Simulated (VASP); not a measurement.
# H12CO5 in VASP: a series of runs

H12CO5 is run at these levels: PBE+D3(BJ); tasks: single point, molecular dynamics.

All numbers are computed with VASP 6.6.1; they aren't measurements. Logs are shortened: lines on timing, memory, paths and dates and some standing lists are left out, and cuts for length are marked.

## Step 1: The cell of the first run

The cell holds an amorphous packing of atoms, 18 atoms: a = 5.718 Å, b = 5.718 Å, c = 5.718 Å, α = 90.00°, β = 90.00°, γ = 90.00°.

## Step 2: Single point, PBE+D3(BJ)

File INCAR:

```
PREC = Accurate ; ENCUT = 520
EDIFF = 1E-6 ; ISMEAR = -1
SIGMA = 0.02 ; LREAL = Auto
LASPH = T ; NELM = 60
ALGO = Normal ; ISIF = 2
LWAVE = F ; LCHARG = T
GGA = PE ; IVDW = 12
LELF = T ; LVHAR = T
NBANDS = 38
```

File KPOINTS:

```
Automatic mesh
0
Gamma
  1 1 1
```

File POSCAR:

```
H12CO5
1.0
    5.7184790000      0.0000000000      0.0000000000
    0.0000000000      5.7184790000      0.0000000000
    0.0000000000      0.0000000000      5.7184790000
O H C
5 12 1
Direct
    0.8261987147      0.3932164479      0.5403185008
    0.5265036385      0.2071529860      0.2302710214
    0.7497448185      0.0871910171      0.8441580357
    0.1397924168      0.9763260475      0.0577601142
    0.2224367703      0.5645906892      0.3172696796
    0.9761511759      0.4175061236      0.4777669027
    0.8273703549      0.2755103236      0.6677125159
    0.6515893474      0.2754753493      0.3428184313
    0.4831004888      0.0496810428      0.2900771341
    0.8856550842      0.0138848110      0.9211890085
    0.6882774248      0.1519285111      0.9868358352
    0.2930324655      0.9969259308     -0.0189036280
    0.1376589824      0.8134855440      0.1194373539
    0.3068648149      0.8565389503      0.4957262237
    0.3192807038      0.4311636014      0.2610659233
    0.1916418684      0.6379668440      0.6854270165
    0.4827157711      0.5895448772      0.5571236687
    0.3088233777      0.6734483068      0.5287944574
```

Potentials or basis: VASP PAW PBE potentials, release 64 (O, H, C).

Launch:

```bash
$ cat potpaw_PBE.64/O/POTCAR potpaw_PBE.64/H/POTCAR potpaw_PBE.64/C/POTCAR > POTCAR
$ mpirun -np 1 vasp_gam > vasp.out
```

OUTCAR:

```text
PREC = Accurate
   ENCUT = 520
   EDIFF = 1E-6
   ISMEAR = -1
   LREAL = Auto
   LASPH = T
   NELM = 60
   ISIF = 2
   GGA = PE
   IVDW = 12
 IVDW          = 12

 ion  position               nearest neighbor table
   1  0.826  0.393  0.540-   6 0.94   7 0.99
   2  0.527  0.207  0.230-   9 0.99   8 1.04
   3  0.750  0.087  0.844-  11 0.96  10 0.99
   4  0.140  0.976  0.058-  12 0.99  13 1.00
   5  0.222  0.565  0.317-  15 1.00  18 1.45
   6  0.976  0.418  0.478-   1 0.94
   7  0.827  0.276  0.668-   1 0.99
   8  0.652  0.275  0.343-   2 1.04
   9  0.483  0.050  0.290-   2 0.99
  10  0.886  0.014  0.921-   3 0.99
  11  0.688  0.152  0.987-   3 0.96
  12  0.293  0.997  0.981-   4 0.99
  13  0.138  0.813  0.119-   4 1.00
  14  0.307  0.857  0.496-  18 1.06
  15  0.319  0.431  0.261-   5 1.00
  16  0.192  0.638  0.685-  18 1.14
  17  0.483  0.590  0.557-  18 1.12
  18  0.309  0.673  0.529-  14 1.06  17 1.12  16 1.14   5 1.45

  LATTYP: Found a simple cubic cell.
 ALAT       =     5.7184790000

  Lattice vectors:

 A1 = (   5.7184790000,   0.0000000000,   0.0000000000)
 A2 = (   0.0000000000,   5.7184790000,   0.0000000000)
 A3 = (   0.0000000000,   0.0000000000,   5.7184790000)

Analysis of symmetry for initial positions (statically):
=====================================================================
 Subroutine PRICEL returns:
 Original cell was already a primitive cell.

 Routine SETGRP: Setting up the symmetry group for a
 simple cubic supercell.

 Subroutine GETGRP returns: Found  1 space group operations
 (whereof  1 operations were pure point group operations)
 out of a pool of 48 trial point group operations.

The static configuration has the point symmetry C_1 .

Analysis of symmetry for dynamics (positions and initial velocities):
=====================================================================
 Subroutine PRICEL returns:
 Original cell was already a primitive cell.

 Routine SETGRP: Setting up the symmetry group for a
 simple cubic supercell.

 Subroutine GETGRP returns: Found  1 space group operations
 (whereof  1 operations were pure point group operations)
 out of a pool of 48 trial point group operations.

The dynamic configuration has the point symmetry C_1 .

 Subroutine INISYM returns: Found  1 space group operations
 (whereof  1 operations are pure point group operations),
 and found     1 'primitive' translations

----------------------------------------------------------------------------------------

                                     Primitive cell

  volume of cell :     187.0000

  direct lattice vectors                    reciprocal lattice vectors
     5.718479000  0.000000000  0.000000000     0.174871675  0.000000000  0.000000000
     0.000000000  5.718479000  0.000000000     0.000000000  0.174871675  0.000000000
     0.000000000  0.000000000  5.718479000     0.000000000  0.000000000  0.174871675

  length of vectors
     5.718479000  5.718479000  5.718479000     0.174871675  0.174871675  0.174871675

  position of ions in fractional coordinates (direct lattice)
     0.826198715  0.393216448  0.540318501
     0.526503639  0.207152986  0.230271021
     0.749744818  0.087191017  0.844158036
     0.139792417  0.976326048  0.057760114
     0.222436770  0.564590689  0.317269680
     0.976151176  0.417506124  0.477766903
     0.827370355  0.275510324  0.667712516
     0.651589347  0.275475349  0.342818431
     0.483100489  0.049681043  0.290077134
     0.885655084  0.013884811  0.921189009
     0.688277425  0.151928511  0.986835835
     0.293032465  0.996925931  0.981096372
     0.137658982  0.813485544  0.119437354
     0.306864815  0.856538950  0.495726224
     0.319280704  0.431163601  0.261065923
     0.191641868  0.637966844  0.685427017
     0.482715771  0.589544877  0.557123669
     0.308823378  0.673448307  0.528794457

  ion indices of the primitive-cell ions
   primitive index   ion index
                 1           1
                 2           2
                 3           3
                 4           4
                 5           5
                 6           6
                 7           7
                 8           8
                 9           9
                10          10
                11          11
                12          12
                13          13
                14          14
                15          15
                16          16
                17          17
                18          18

----------------------------------------------------------------------------------------

 KPOINTS: Automatic mesh

Automatic generation of k-mesh.
 Grid dimensions read from file:
 generate k-points for:    1    1    1

 Generating k-lattice:

  Cartesian coordinates                     Fractional coordinates (reciprocal lattice)
     0.174871675  0.000000000  0.000000000     1.000000000  0.000000000  0.000000000
     0.000000000  0.174871675  0.000000000     0.000000000  1.000000000  0.000000000
     0.000000000  0.000000000  0.174871675     0.000000000  0.000000000  1.000000000

  Length of vectors
     0.174871675  0.174871675  0.174871675

  Shift w.r.t. Gamma in fractional coordinates (k-lattice)
     0.000000000  0.000000000  0.000000000

 Subroutine IBZKPT returns following result:
 ===========================================

 Found      1 irreducible k-points:

 Following reciprocal coordinates:
            Coordinates               Weight
  0.000000  0.000000  0.000000      1.000000
   k-points           NKPTS =      1   k-points in BZ     NKDIM =      1   number of bands    NBANDS=     38
   number of dos      NEDOS =    301   number of ions     NIONS =     18
   total plane-waves  NPLWV = 110592
   dimension x,y,z NGX =    48 NGY =   48 NGZ =   48
   dimension x,y,z NGXF=    96 NGYF=   96 NGZF=   96
   ions per type =               5  12   1
   NGX,Y,Z   is equivalent  to a cutoff of  13.95, 13.95, 13.95 a.u.
   NGXF,Y,Z  is equivalent  to a cutoff of  27.91, 27.91, 27.91 a.u.
 SYSTEM =  unknown system
   PREC   = accura    normal or accurate (medium, high low for compatibility)
   ISTART =      0    job   : 0-new  1-cont  2-samecut
   ICHARG =      2    charge: 1-file 2-atom 10-const
   ISPIN  =      1    spin polarized calculation?
   LNONCOLLINEAR =      F non collinear calculations
   LSORBIT =      F    spin-orbit coupling
   LASPH  =      T    aspherical Exc in radial PAW
   ENCUT  =  520.0 eV  38.22 Ry    6.18 a.u.  10.63 10.63 10.63*2*pi/ulx,y,z
   NELM   =     60;   NELMIN=  2; NELMDL= -5     # of ELM steps
   EDIFF  = 0.1E-05   stopping-criterion for ELM
   LREAL  =      T    real-space projection
   EDIFFG = 0.1E-04   stopping-criterion for IOM
   NSW    =      0    number of steps for IOM
   IBRION =     -1    ionic relax: 0-MD 1-quasi-New 2-CG
   NFREE  =      0    steps in history (QN), initial steepest desc. (CG)
   ISIF   =      2    stress and relaxation
   ISYM   =      2    0-nonsym 1-usesym 2-fastsym
   POTIM  = 0.5000    time-step for ionic-motion
   TEBEG  =    0.0;   TEEND  =   0.0 temperature during run
   PSTRESS=    0.0 pullay stress
   NELECT =      46.0000    total number of electrons
   NUPDOWN=      -1.0000    fix difference up-down
   EMIN   =  10.00;   EMAX   =-10.00  energy-range for DOS
   EFERMI =   0.00;   METHOD = LEGACY
   ISMEAR =    -1;   SIGMA  =   0.02  broadening in eV -4-tet -1-fermi 0-gaus
   EFERMI_NEDOS =   21; number of points for ismear=-14 and -15
   IALGO  =     38    algorithm
   IMIX   =      4    mixing-type and parameters
     AMIX     =   0.40;   BMIX     =  1.00
     AMIX_MAG =   1.60;   BMIX_MAG =  1.00
  volume/ion in A,a.u.               =      10.39        70.11
  Fermi-wavevector in a.u.,A,eV,Ry     =   1.025763  1.938410 14.315903  1.052189
  Thomas-Fermi vector in A             =   2.159620
   LORBIT       =      0    0 simple, 1 ext, 2 COOP (PROOUT), +10 PAW based schemes
   GGA     = PE    functional components
   LHFCALC =     F    Hartree Fock is set to
   AEXX    =    0.0000 exact exchange contribution
   IVDW    =    12    specifies the selected vdW correction
   LEPSILON=     F    determine dielectric tensor
   LRPA    =     F    only Hartree local field effects (RPA)
 non-spin polarized calculation
  energy-cutoff  :      520.00
  volume of cell :      187.00
 maximum number of plane-waves:      2521
 NGX is ok and might be reduce to    42
   NGX = 21   NGY = 21   NGZ = 21

 number of electron      46.0000000 magnetization

 Free energy of the ion-electron system (eV)
  ---------------------------------------------------
  ext. energy  EPLUGINS =         0.00000000
  ---------------------------------------------------
  free energy    TOTEN  =       -88.66417002 eV

  energy without entropy =      -88.66417002  energy(sigma->0) =      -88.66417002

 E-fermi :  -3.0906     XC(G=0):  -6.5663

 val. band max:       -3.6815763925   @ k =   0.0000   0.0000   0.0000
 cond. band min:       1.3759245386   @ k =   0.0000   0.0000   0.0000
 fundamental gap:      5.0575009311
 Fermi energy:        -3.0905559462

 k-point     1 :       0.0000    0.0000    0.0000
  band No.  band energies     occupation
      1     -22.8174      2.00000
      2     -22.3154      2.00000
      3     -22.1598      2.00000
      4     -21.8066      2.00000
      5     -21.4087      2.00000
      6     -13.9369      2.00000
      7     -10.4612      2.00000
      8     -10.3183      2.00000
      9     -10.0891      2.00000
     10      -9.4105      2.00000
     11      -9.1597      2.00000
     12      -7.9616      2.00000
     13      -7.7306      2.00000
     14      -7.1979      2.00000
     15      -6.7513      2.00000
     16      -6.1940      2.00000
     17      -5.4761      2.00000
     18      -5.1224      2.00000
     19      -4.4602      2.00000
     20      -4.3914      2.00000
     21      -3.8563      2.00000
     22      -3.7368      2.00000
     23      -3.6816      2.00000
     24       1.3759      0.00000
     25       4.3342      0.00000
     26       4.5481      0.00000
     27       4.9258      0.00000
     28       5.3709      0.00000
     29       5.9330      0.00000
     30       6.3691      0.00000
     31       6.7817      0.00000
     32       7.3354      0.00000
     33       7.7614      0.00000
     34       7.8758      0.00000
     35       8.3638      0.00000
 [bands above 35 left out]

------------------------ aborting loop because EDIFF is reached ----------------------------------------

 Edisp (eV)   -0.59636

 E8    (eV) :    -0.1233

  FORCE on cell =-STRESS in cart. coord.  units (eV):
  Direction    XX          YY          ZZ          XY          YZ          ZX
  --------------------------------------------------------------------------------------
  -------------------------------------------------------------------------------------
  Total       2.65626     0.84922     0.43086    -0.25386    -0.43602    -0.32520
  in kB      22.75830     7.27594     3.69152    -2.17501    -3.73573    -2.78621
  external pressure =       11.24 kB  Pullay stress =        0.00 kB

 VOLUME and BASIS-vectors are now :
 -----------------------------------------------------------------------------
  energy-cutoff  :      520.00
  volume of cell :      187.00
      direct lattice vectors                 reciprocal lattice vectors
     5.718479000  0.000000000  0.000000000     0.174871675  0.000000000  0.000000000
     0.000000000  5.718479000  0.000000000     0.000000000  0.174871675  0.000000000
     0.000000000  0.000000000  5.718479000     0.000000000  0.000000000  0.174871675

 POSITION                                       TOTAL-FORCE (eV/Angst)
 -----------------------------------------------------------------------------------
      4.72460      2.24860      3.08980        -2.192436      0.221069     -0.258169
      3.01080      1.18460      1.31680         0.316529     -0.200171      0.891197
      4.28740      0.49860      4.82730         0.363546     -0.840709     -0.531166
      0.79940      5.58310      0.33030         0.501604     -0.573490      0.064634
      1.27200      3.22860      1.81430        -1.055622      0.137752     -0.322941
      5.58210      2.38750      2.73210         1.878941      0.347657     -1.006675
      4.73130      1.57550      3.81830        -0.096761     -0.451666      0.463065
      3.72610      1.57530      1.96040        -0.234275     -0.331492     -0.021148
      2.76260      0.28410      1.65880         0.246960      1.055099     -0.106971
      5.06460      0.07940      5.26780         0.727600     -0.248017     -0.622774
      3.93590      0.86880      5.64320        -1.228265      0.887509      0.805846
      1.67570      5.70090      5.61038        -0.674630     -0.150523      0.211480
      0.78720      4.65190      0.68300         0.346028      0.180915     -0.046758
      1.75480      4.89810      2.83480         0.296410      1.225023      0.101035
      1.82580      2.46560      1.49290         0.217695      0.023747      0.518597
      1.09590      3.64820      3.91960         0.445802      0.048563     -0.847128
      2.76040      3.37130      3.18590        -0.212239      0.953771      0.373166
      1.76600      3.85110      3.02390         0.353112     -2.285036      0.334710
 -----------------------------------------------------------------------------------
    total drift:                                0.003340      0.004329      0.003997

  FREE ENERGIE OF THE ION-ELECTRON SYSTEM (eV)
  ---------------------------------------------------
  free  energy   TOTEN  =       -89.2605271573 eV

  energy  without entropy=      -89.2605271573  energy(sigma->0) =      -89.26052716
```

Wall time 27 s (1 thread of AMD EPYC 7R43 (Zen 3), shared host); peak memory 0.27 GiB.

What came out:

```yaml
Free_energy: -89.2605 eV
Pressure: 1.1 GPa
Largest_force: 2.336 eV/Å
Band_gap_on_the_k_mesh: 5.06 eV
Dispersion_energy_per_atom: -0.033 eV
```

Forces in eV/Å, atoms in the order of the input:
```
O   -2.192  0.221 -0.258
O    0.317 -0.200  0.891
O    0.364 -0.841 -0.531
O    0.502 -0.573  0.065
O   -1.056  0.138 -0.323
H    1.879  0.348 -1.007
H   -0.097 -0.452  0.463
H   -0.234 -0.331 -0.021
H    0.247  1.055 -0.107
H    0.728 -0.248 -0.623
H   -1.228  0.888  0.806
H   -0.675 -0.151  0.211
H    0.346  0.181 -0.047
H    0.296  1.225  0.101
H    0.218  0.024  0.519
H    0.446  0.049 -0.847
H   -0.212  0.954  0.373
C    0.353 -2.285  0.335
```

Stress tensor (GPa, compression positive):
```
 2.28 -0.22 -0.28
-0.22  0.73 -0.37
-0.28 -0.37  0.37
```

Caveat: the k points lie up to 1.10 Å⁻¹ apart.

## Step 3: Single point, PBE+D3(BJ)

File INCAR:

```
PREC = Accurate
ENCUT = 520
EDIFF = 1E-6
ISMEAR = -1
SIGMA = 0.02
LREAL = Auto
LASPH = True
NELM = 80
ALGO = Normal
ISIF = 2
LWAVE = False
LCHARG = False
GGA = PE
IVDW = 12
NBANDS = 38
```

File KPOINTS:

```
regular mesh
0
Gamma
  1 1 1
```

File POSCAR:

```
H12CO5
1.0
    5.7184790000      0.0000000000      0.0000000000
    0.0000000000      5.7184790000      0.0000000000
    0.0000000000      0.0000000000      5.7184790000
O H C
5 12 1
Direct
    0.8247997413      0.4132742290      0.5307530202
    0.5063059600      0.2575160283      0.2354122486
    0.7627552711      0.0373176154      0.8459242396
    0.1704474214      0.9537501143      0.0631986233
    0.2063485763      0.5670388927      0.3145067071
    0.9423484811      0.4341014455      0.4092521805
    0.8758447832      0.3268351602      0.6717695387
    0.6250788015      0.2639862803      0.3653768773
    0.3826367116      0.1337068825      0.2506960330
    0.8992426133     -0.0092681988      0.9376269459
    0.6753718952      0.1401771345      0.9483116052
    0.2656125868      0.9272220813     -0.0705956951
    0.1670374238      0.7947917619      0.1519459982
    0.3293882866      0.8731167851      0.4756509554
    0.3166751159      0.4499448192      0.2408857320
    0.1927435600      0.6587241118      0.6710525649
    0.4672920894      0.5955604628      0.5448127028
    0.3024580487      0.6839231201      0.5162911327
```

Potentials or basis: VASP PAW PBE potentials, release 64 (O, H, C).

Launch:

```bash
$ cat potpaw_PBE.64/O/POTCAR potpaw_PBE.64/H/POTCAR potpaw_PBE.64/C/POTCAR > POTCAR
$ mpirun -np 1 vasp_gam > vasp.out
```

Wall time 22 s (1 thread of AMD EPYC 7R43 (Zen 3), shared host); peak memory 0.26 GiB.

It converged, with:

| Property | Result |
| --- | --- |
| Free energy | -89.2185 eV |
| Pressure | 0.6 GPa |
| Largest force | 1.925 eV/Å |
| Band gap on the k mesh | 4.86 eV |
| Dispersion energy per atom | -0.033 eV |

Forces on the atoms (eV/Å):
```
O   -1.260 -0.270  0.517
O   -0.504 -0.766 -0.455
O   -0.282  0.193 -0.817
O   -0.677 -0.644  1.683
O   -1.499  0.955 -0.479
H    0.971  0.115  0.299
H    0.017 -0.203 -0.829
H   -0.295  0.153  0.136
H    0.974  0.302 -0.199
H    0.360 -0.080  0.280
H   -0.307  0.191  0.556
H    0.822 -0.216 -0.864
H    0.110  0.661 -0.632
H   -0.096 -0.534  0.308
H    0.710  0.175  0.785
H   -0.396 -0.006 -0.104
H    0.756  0.293  0.453
C    0.596 -0.321 -0.640
```

Stress tensor (GPa, compression positive):
```
 2.77 -1.65 -0.46
-1.65 -0.55  0.17
-0.46  0.17 -0.27
```

Levels at points of the mesh, in eV from the valence-band top:
| k point | band 20 | band 21 | band 22 | band 23 | band 24 | band 25 | band 26 | band 27 |
| --- | --- | --- | --- | --- | --- | --- | --- | --- |
| (0.00, 0.00, 0.00) | -0.76 | -0.56 | -0.37 | 0.00 | 4.86 | 7.55 | 8.14 | 8.61 |

Caveat: the k points lie up to 1.10 Å⁻¹ apart.

[end of part 1 of 2]
